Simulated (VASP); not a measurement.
HgS in VASP 6.6.1, single-point calculation

INCAR

```
NELM = 89
LASPH = .TRUE.
LCHARG = .FALSE.
IBRION = -1
ISMEAR = 2
LWAVE = .FALSE.
SIGMA = 0.8
EDIFF = 1E-7
ISIF = 2
ENCUT = 520
NBANDS = 16
LREAL = .FALSE.
PREC = Accurate
NSW = 0
GGA = CA
```

KPOINTS

```
KPOINTS created by Atomic Simulation Environment
0
Gamma
8 8 8
0 0 0
```

POSCAR

```
Hg S
 1.0000000000000000
    -0.0000000000000000    2.9651863022279592    2.9651863022279592
     2.9651863022279592    0.0000000000000000    2.9651863022279592
     2.9651863022279592    2.9651863022279592    0.0000000000000000
 Hg  S
   1   1
Cartesian
  0.0000000000000000 -0.0000000000000000  0.0000000000000000
  1.4825931511139794  1.4825931511139794  1.4825931511139794
```

The recommended LDA PAW datasets give the neutral cell 18 valence electrons.

Command

```
mpirun -np 1 vasp_std
```

OSZICAR

```
N       E                     dE             d eps       ncg     rms          rms(c)
DAV:   1     0.112683984911E+03    0.11268E+03   -0.86863E+03   936   0.102E+03
DAV:   2    -0.201962848612E+01   -0.11470E+03   -0.10650E+03  1120   0.245E+02
DAV:   3    -0.634178542054E+01   -0.43222E+01   -0.43111E+01  1176   0.488E+01
DAV:   4    -0.637011710523E+01   -0.28332E-01   -0.28329E-01  1112   0.404E+00
DAV:   5    -0.637050645444E+01   -0.38935E-03   -0.38933E-03  1184   0.456E-01    0.955E+00
DAV:   6    -0.596821319191E+01    0.40229E+00   -0.67345E-01  1376   0.120E+01    0.741E+00
DAV:   7    -0.595323049991E+01    0.14983E-01   -0.12879E-01  1200   0.261E+00    0.331E+00
DAV:   8    -0.594809860297E+01    0.51319E-02   -0.15210E-02  1024   0.148E+00    0.191E-01
DAV:   9    -0.594773150218E+01    0.36710E-03   -0.14532E-03  1216   0.574E-01    0.588E-02
DAV:  10    -0.594773188036E+01   -0.37817E-06   -0.14071E-04  1064   0.102E-01    0.636E-02
DAV:  11    -0.594773066610E+01    0.12143E-05   -0.79391E-06  1208   0.240E-02    0.408E-02
DAV:  12    -0.594773028623E+01    0.37986E-06   -0.73761E-06  1152   0.355E-02    0.173E-02
DAV:  13    -0.594773027805E+01    0.81795E-08   -0.97167E-07  1152   0.965E-03
   1 F= -.59477303E+01 E0= -.59521854E+01  d E =0.178206E-01
```

From OUTCAR

```
k-points           NKPTS =     29   k-points in BZ     NKDIM =     29   number of bands    NBANDS=     16

   NELECT =      18.0000    total number of electrons

   dimension x,y,z NGX =    32 NGY =   32 NGZ =   32
   dimension x,y,z NGXF=    64 NGYF=   64 NGZF=   64

  energy-cutoff  :      520.00
  volume of cell :       52.14
      direct lattice vectors                 reciprocal lattice vectors
     0.000000000  2.965186302  2.965186302    -0.168623469  0.168623469  0.168623469
     2.965186302  0.000000000  2.965186302     0.168623469 -0.168623469  0.168623469
     2.965186302  2.965186302  0.000000000     0.168623469  0.168623469 -0.168623469

 k-points in reciprocal lattice and weights: KPOINTS created by Atomic Simulation Env
   0.00000000  0.00000000  0.00000000       0.002
   0.12500000  0.00000000  0.00000000       0.016
   0.25000000  0.00000000  0.00000000       0.016
   0.37500000  0.00000000  0.00000000       0.016
   0.50000000  0.00000000  0.00000000       0.008
   0.12500000  0.12500000  0.00000000       0.012
   0.25000000  0.12500000  0.00000000       0.047
   0.37500000  0.12500000  0.00000000       0.047
   ...

 E-fermi :   1.5879

 k-point     1 :       0.0000    0.0000    0.0000
  band No.  band energies     occupation
      1     -11.4179      2.00000
      2      -5.3733      2.00000
      3      -5.3733      2.00000
      4      -5.3733      2.00000
      5      -4.5397      2.00000
      6      -4.5397      2.00000
      7       0.8681      2.10070
      8       1.5413      1.12295
      9       1.5413      1.12295
     10       1.5413      1.12295
     11       7.4784      0.00000
     12       7.4784      0.00000
     13       7.4784      0.00000
     14      11.0224      0.00000
     15      13.0456      0.00000
     16      13.0456      0.00000

 k-point     2 :       0.1250    0.0000    0.0000
  band No.  band energies     occupation
      1     -11.3458      2.00000
      2      -5.3477      2.00000
      3      -5.3389      2.00000
      4      -5.3389      2.00000
      5      -4.5423      2.00000
      6      -4.5423      2.00000
      7      -0.0406      1.99014
      8       1.3977      1.48140
      9       1.3977      1.48140
     10       2.2146     -0.07741
     11       7.0462      0.00000
     12       7.6780      0.00000
     13       7.6780      0.00000
     14      11.9757      0.00000
     15      12.3776      0.00000
     16      12.3776      0.00000

 k-point     3 :       0.2500    0.0000    0.0000
  band No.  band energies     occupation
      1     -11.1669      2.00000
      2      -5.2630      2.00000
      3      -5.2630      2.00000
      4      -5.2037      2.00000
      5      -4.5345      2.00000
      6      -4.5345      2.00000
      7      -1.4022      1.99999
      8       1.0680      2.01174
      9       1.0680      2.01174
     10       2.7887     -0.02170
     11       6.9604      0.00000
     12       8.0378      0.00000
     13       8.0378      0.00000
     14      11.8725      0.00000
     15      12.0681      0.00000
     16      12.0681      0.00000

 ...

  Total       -1.0273599     -1.0273599     -1.0273599     -0.0000000      0.0000000      0.0000000
  in kB      -31.5680129    -31.5680129    -31.5680129     -0.0000000      0.0000000      0.0000000
  external PRESSURE =     -31.5680129 kB  Pullay stress =       0.0000000 kB

 POSITION                                       TOTAL-FORCE (eV/Angst)
 -----------------------------------------------------------------------------------
      0.00000      0.00000      0.00000        -0.000000     -0.000000     -0.000000
      1.48259      1.48259      1.48259         0.000000      0.000000      0.000000
 -----------------------------------------------------------------------------------
    total drift:                               -0.000000     -0.000000     -0.000000

  FREE ENERGIE OF THE ION-ELECTRON SYSTEM (eV)
  ---------------------------------------------------
  free  energy   TOTEN  =        -5.9477302781 eV

  energy  without entropy=       -5.9655508753  energy(sigma->0) =       -5.95218543
```

It converged. Results: gap between bands v and c on the k mesh 0.00 eV; least direct gap on the k mesh 0.00 eV; pressure -3.2 GPa. Band v is the last that the valence electrons fill when counted band by band, and c is the next.

One setting is odd (smearing far too wide), but here it hardly changes the result.

On sound settings LDA gives a gap of 0.00 eV on its mesh and a pressure of -3.1 GPa for the intended cell. This run's energy (σ→0) differs from it by 0 meV an atom.

The run took about 7 s on one core of a shared host (Intel Xeon 6975P-C) and held 0.16 GiB at most.
